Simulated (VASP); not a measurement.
## XPS shifts in TaOs4

Which atoms of TaOs4 bind their core electrons more tightly, and does the hole change the order?

Program: VASP 6.6.1. Level of theory: PBEsol; plane waves and PAW (Os, Ta_pv), in the first sound run; inputs show where later runs differ. Results are calculated unless marked as measured.

### Step 1. Starting point

The cell holds 20 atoms: 16 Os and 4 Ta. Its edges and angles: a = 6.620 Å, b = 6.620 Å, c = 20.620 Å, α = 90.0°, β = 90.0°, γ = 90.0°. It derives from Ta. Overlayer: added Os, how two layers, both faces. Regions: layer 1, 4 atoms (4 Os); layer 2, 4 atoms (4 Os); layer 3, 4 atoms (4 Ta); other layers, 8 atoms (8 Os). Vacuum lies along c.

### Step 2. Relaxation

The free atoms are relaxed first inside the given cell, which is kept (ISIF = 0), since local probes depend on the positions.

INCAR

```
SYSTEM = TaOs4
PREC = Normal
ENCUT = 330
EDIFF = 1E-05
NELM = 100
ISMEAR = 0
SIGMA = 0.1
LREAL = Auto
ALGO = Fast
GGA = PS
NBANDS = 106
LASPH = .TRUE.
LWAVE = .FALSE.
LCHARG = .FALSE.
NCORE = 8
IBRION = 2
NSW = 50
ISIF = 0
EDIFFG = -0.05
```

POSCAR

```
TaOs4
1.0
    6.6200000000      0.0000000000      0.0000000000
    0.0000000000      6.6200000000      0.0000000000
    0.0000000000      0.0000000000     20.6200000000
Os Ta
16 4
Selective dynamics
Direct
    0.0000000000      0.0000000000      0.6605237630  T T T
    0.5000000000      0.0000000000      0.6605237630  T T T
    0.0000000000      0.5000000000      0.6605237630  T T T
    0.5000000000      0.5000000000      0.6605237630  T T T
    0.2500000000      0.2500000000      0.5802618820  T T T
    0.7500000000      0.2500000000      0.5802618820  T T T
    0.2500000000      0.7500000000      0.5802618820  T T T
    0.7500000000      0.7500000000      0.5802618820  T T T
    0.2500000000      0.2500000000      0.4197381180  T T T
    0.7500000000      0.2500000000      0.4197381180  T T T
    0.2500000000      0.7500000000      0.4197381180  T T T
    0.7500000000      0.7500000000      0.4197381180  T T T
    0.0000000000      0.0000000000      0.3394762370  T T T
    0.5000000000      0.0000000000      0.3394762370  T T T
    0.0000000000      0.5000000000      0.3394762370  T T T
    0.5000000000      0.5000000000      0.3394762370  T T T
    0.0000000000      0.0000000000      0.5000000000  F F F
    0.5000000000      0.0000000000      0.5000000000  F F F
    0.0000000000      0.5000000000      0.5000000000  F F F
    0.5000000000      0.5000000000      0.5000000000  F F F
```

KPOINTS

```
Automatic mesh
0
Gamma
3 3 1
0 0 0
```

The projector-augmented-wave data sets are Os and Ta_pv (PBE family, release 64).

Launch:

```sh
> mpirun -np 8 vasp_std
```

The program printed:

```text
[banner, memory and clock lines left out]
running    8 mpi-ranks, on    1 nodes
 distrk:  each k-point on    8 cores,    1 groups
 distr:  one band on    8 cores,    1 groups

 POSCAR found type information on POSCAR OsTa
 POSCAR found :  2 types and      20 ions
|                                                                             |
|           W    W    AA    RRRRR   N    N  II  N    N   GGGG   !!!           |
|           W    W   A  A   R    R  NN   N  II  NN   N  G    G  !!!           |
|           W    W  A    A  R    R  N N  N  II  N N  N  G       !!!           |
|           W WW W  AAAAAA  RRRRR   N  N N  II  N  N N  G  GGG   !            |
|           WW  WW  A    A  R   R   N   NN  II  N   NN  G    G                |
|           W    W  A    A  R    R  N    N  II  N    N   GGGG   !!!           |
|                                                                             |
|     For optimal performance we recommend to set                             |
|       NCORE = 2 up to number-of-cores-per-socket                            |
|     NCORE specifies how many cores store one orbital (NPAR=cpu/NCORE).      |
|     This setting can greatly improve the performance of VASP for DFT.       |
|     The default, NCORE=1 might be grossly inefficient on modern             |
|     multi-core architectures or massively parallel machines. Do your        |
|     Unfortunately you need to use the default for GW and RPA                |
|     calculations (for HF NCORE is supported but not extensively tested      |
|     yet).                                                                   |
|                                                                             |

|                                                                             |
|               ----> ADVICE to this user running VASP <----                  |
|                                                                             |
|     You enforced a specific xc type in the INCAR file but a different       |
|     [... a line on the potential file left out ...]
|     I HOPE YOU KNOW WHAT YOU ARE DOING!                                     |
|                                                                             |

 LDA part: xc-table for (Slater+PW92), standard interpolation
 POSCAR, INCAR and KPOINTS ok, starting setup
 FFT: planning ... GRIDC
 FFT: planning ... GRID_SOFT
 FFT: planning ... GRID
 WAVECAR not read
 entering main loop
       N       E                     dE             d eps       ncg     rms          rms(c)
DAV:   1     0.853020646539E+03    0.85302E+03   -0.61108E+04   732   0.960E+02
DAV:   2    -0.112436428852E+03   -0.96546E+03   -0.91804E+03   776   0.315E+02
DAV:   3    -0.209859351920E+03   -0.97423E+02   -0.91507E+02   792   0.859E+01
DAV:   4    -0.219916939439E+03   -0.10058E+02   -0.94027E+01  1112   0.202E+01
DAV:   5    -0.220606161770E+03   -0.68922E+00   -0.63396E+00  1016   0.432E+00    0.440E+01
RMM:   6    -0.212616584919E+03    0.79896E+01   -0.61532E+01   734   0.189E+01    0.196E+01
RMM:   7    -0.227007457725E+03   -0.14391E+02   -0.66223E+01   790   0.196E+01    0.319E+01
RMM:   8    -0.204548722897E+03    0.22459E+02   -0.25066E+01   658   0.156E+01    0.798E+00
RMM:   9    -0.204331112609E+03    0.21761E+00   -0.74148E+00   813   0.711E+00    0.383E+00
RMM:  10    -0.204262388004E+03    0.68725E-01   -0.14644E+00   905   0.230E+00    0.265E+00
RMM:  11    -0.204172796782E+03    0.89591E-01   -0.33827E-01   779   0.127E+00    0.117E+00
RMM:  12    -0.204191754812E+03   -0.18958E-01   -0.18356E-01   872   0.660E-01    0.426E-01
RMM:  13    -0.204200462232E+03   -0.87074E-02   -0.87040E-02   941   0.384E-01    0.338E-01
RMM:  14    -0.204204677961E+03   -0.42157E-02   -0.59534E-02  1005   0.232E-01    0.133E-01
RMM:  15    -0.204207918156E+03   -0.32402E-02   -0.32194E-02   987   0.160E-01    0.910E-02
RMM:  16    -0.204210631414E+03   -0.27133E-02   -0.28044E-02  1005   0.112E-01    0.275E-02
RMM:  17    -0.204212284928E+03   -0.16535E-02   -0.15919E-02   895   0.790E-02    0.175E-02
RMM:  18    -0.204213733288E+03   -0.14484E-02   -0.14380E-02   790   0.592E-02    0.171E-02
RMM:  19    -0.204214606874E+03   -0.87359E-03   -0.82868E-03   659   0.477E-02    0.614E-03
RMM:  20    -0.204215390099E+03   -0.78322E-03   -0.75975E-03   637   0.391E-02    0.102E-02
RMM:  21    -0.204215890668E+03   -0.50057E-03   -0.46764E-03   617   0.330E-02    0.636E-03
RMM:  22    -0.204216321627E+03   -0.43096E-03   -0.42326E-03   548   0.266E-02    0.665E-03
RMM:  23    -0.204216615395E+03   -0.29377E-03   -0.26519E-03   545   0.240E-02    0.124E-02
RMM:  24    -0.204216882477E+03   -0.26708E-03   -0.24312E-03   553   0.216E-02    0.999E-03
RMM:  25    -0.204217071883E+03   -0.18941E-03   -0.14966E-03   529   0.188E-02    0.142E-02
RMM:  26    -0.204217227023E+03   -0.15514E-03   -0.13964E-03   494   0.162E-02    0.907E-03
RMM:  27    -0.204217323063E+03   -0.96041E-04   -0.92613E-04   466   0.138E-02    0.845E-03
RMM:  28    -0.204217406545E+03   -0.83482E-04   -0.78969E-04   444   0.114E-02    0.455E-03
RMM:  29    -0.204217462469E+03   -0.55924E-04   -0.52333E-04   384   0.959E-03    0.528E-03
RMM:  30    -0.204217509944E+03   -0.47475E-04   -0.46783E-04   345   0.826E-03    0.452E-03
RMM:  31    -0.204217543518E+03   -0.33574E-04   -0.32848E-04   333   0.742E-03    0.503E-03
RMM:  32    -0.204217570999E+03   -0.27481E-04   -0.27044E-04   313   0.653E-03    0.390E-03
RMM:  33    -0.204217590524E+03   -0.19526E-04   -0.18880E-04   322   0.604E-03    0.291E-03
RMM:  34    -0.204217606695E+03   -0.16171E-04   -0.15809E-04   360   0.556E-03    0.144E-03
RMM:  35    -0.204217618387E+03   -0.11692E-04   -0.11481E-04   293   0.487E-03    0.118E-03
RMM:  36    -0.204217628572E+03   -0.10185E-04   -0.10048E-04   302   0.452E-03    0.830E-04
RMM:  37    -0.204217635592E+03   -0.70199E-05   -0.69139E-05   266   0.406E-03
   1 F= -.20421764E+03 E0= -.20404850E+03  d E =-.204218E+03
 curvature:   0.00 expect dE= 0.000E+00 dE for cont linesearch  0.000E+00
 trial: gam= 0.00000 g(F)=  0.540E+01 g(S)=  0.000E+00 ort = 0.000E+00 (trialstep = 0.100E+01)
 search vector abs. value=  0.540E+01
 bond charge predicted
       N       E                     dE             d eps       ncg     rms          rms(c)
DAV:   1    -0.209112358458E+03   -0.48947E+01   -0.12763E+03   636   0.802E+01    0.935E+00
RMM:   2    -0.216001979675E+03   -0.68896E+01   -0.32478E+01   686   0.149E+01    0.151E+01
RMM:   3    -0.209798500314E+03    0.62035E+01   -0.48603E+00   641   0.897E+00    0.310E+00
RMM:   4    -0.210080655576E+03   -0.28216E+00   -0.35122E+00   765   0.289E+00    0.417E+00
RMM:   5    -0.209906171939E+03    0.17448E+00   -0.56262E-01   836   0.153E+00    0.153E+00
RMM:   6    -0.209885254442E+03    0.20917E-01   -0.28890E-01   847   0.871E-01    0.870E-01
RMM:   7    -0.209887134956E+03   -0.18805E-02   -0.94045E-02   838   0.511E-01    0.363E-01
RMM:   8    -0.209890182685E+03   -0.30477E-02   -0.43183E-02   908   0.287E-01    0.167E-01
RMM:   9    -0.209892278263E+03   -0.20956E-02   -0.19225E-02   891   0.179E-01    0.228E-01
RMM:  10    -0.209892703766E+03   -0.42550E-03   -0.10484E-02   830   0.114E-01    0.647E-02
RMM:  11    -0.209893279554E+03   -0.57579E-03   -0.66625E-03   903   0.680E-02    0.241E-02
RMM:  12    -0.209893577437E+03   -0.29788E-03   -0.30213E-03   821   0.414E-02    0.214E-02
RMM:  13    -0.209893802680E+03   -0.22524E-03   -0.22365E-03   635   0.273E-02    0.138E-02
RMM:  14    -0.209893930409E+03   -0.12773E-03   -0.11557E-03   555   0.203E-02    0.594E-03
RMM:  15    -0.209894029066E+03   -0.98658E-04   -0.88622E-04   526   0.151E-02    0.367E-03
RMM:  16    -0.209894086151E+03   -0.57084E-04   -0.48433E-04   491   0.124E-02    0.433E-03
RMM:  17    -0.209894120820E+03   -0.34669E-04   -0.35813E-04   448   0.963E-03    0.134E-03
RMM:  18    -0.209894144251E+03   -0.23431E-04   -0.21637E-04   404   0.778E-03    0.196E-03
RMM:  19    -0.209894163545E+03   -0.19294E-04   -0.17183E-04   389   0.660E-03    0.138E-03
RMM:  20    -0.209894173557E+03   -0.10012E-04   -0.90048E-05   336   0.546E-03    0.106E-03
RMM:  21    -0.209894180141E+03   -0.65840E-05   -0.64038E-05   287   0.459E-03
   2 F= -.20989418E+03 E0= -.20973979E+03  d E =-.567654E+01
[... from here on, the cycles between the ionic steps are left out ...]
   3 F= -.22177384E+03 E0= -.22171276E+03  d E =-.175562E+02
   4 F= -.22174765E+03 E0= -.22169253E+03  d E =-.175300E+02
   5 F= -.22188338E+03 E0= -.22181929E+03  d E =-.176657E+02
   6 F= -.22187463E+03 E0= -.22181140E+03  d E =-.176570E+02
   7 F= -.22211917E+03 E0= -.22205680E+03  d E =-.244534E+00
   8 F= -.22220847E+03 E0= -.22215425E+03  d E =-.333841E+00
   9 F= -.22221574E+03 E0= -.22216599E+03  d E =-.341103E+00
  10 F= -.22221898E+03 E0= -.22217099E+03  d E =-.324771E-02
 trial-energy change:   -0.003248  1 .order   -0.002651   -0.023921    0.018619
 step:   1.1351(harm=  1.0953)  dis= 0.01133  next Energy=  -222.222825 (dE=-0.709E-02)
 bond charge predicted
       N       E                     dE             d eps       ncg     rms          rms(c)
DAV:   1    -0.222222951161E+03   -0.39734E-02   -0.28994E+00   660   0.401E+00    0.470E-01
RMM:   2    -0.222223153294E+03   -0.20213E-03   -0.12736E-02   645   0.463E-01    0.311E-01
RMM:   3    -0.222223369201E+03   -0.21591E-03   -0.74244E-03   722   0.223E-01    0.264E-01
RMM:   4    -0.222222703239E+03    0.66596E-03   -0.29035E-03   691   0.164E-01    0.105E-01
RMM:   5    -0.222222630718E+03    0.72520E-04   -0.60545E-04   691   0.790E-02    0.203E-02
RMM:   6    -0.222222642884E+03   -0.12166E-04   -0.21133E-04   643   0.246E-02    0.992E-03
RMM:   7    -0.222222646443E+03   -0.35589E-05   -0.46245E-05   461   0.126E-02
  11 F= -.22222265E+03 E0= -.22217370E+03  d E =-.691002E-02
 curvature:  -0.81 expect dE=-0.200E-04 dE for cont linesearch -0.709E-06
 trial: gam=-0.01681 g(F)=  0.246E-04 g(S)=  0.000E+00 ort =-0.126E-03 (trialstep = 0.179E+01)
 search vector abs. value=  0.340E-04
 reached required accuracy - stopping structural energy minimisation
```

Elapsed: 3.7 min, on 8 MPI ranks of Intel Xeon Platinum 8259CL at 2.50GHz (Skylake/Cascade Lake), shared host; peak memory 1.2 GiB.

Lines that name or quote the potential files are left out of all logs, and their timing lines are given in words.

(Continued in part 2 of 4.)

[Lines on the potential files, build, host, timing and source positions are cut from VASP's logs without a mark.]

[Logs are printed without paths, hosts, clocks, repeated set-up lines and the standing remarks that a program may print on its own settings, such as how far it seeks lower states.]

[Hosts, paths, dates, database ids (printed as entryN), source tags and the programs' standing remarks are cut or masked in the printed files.]
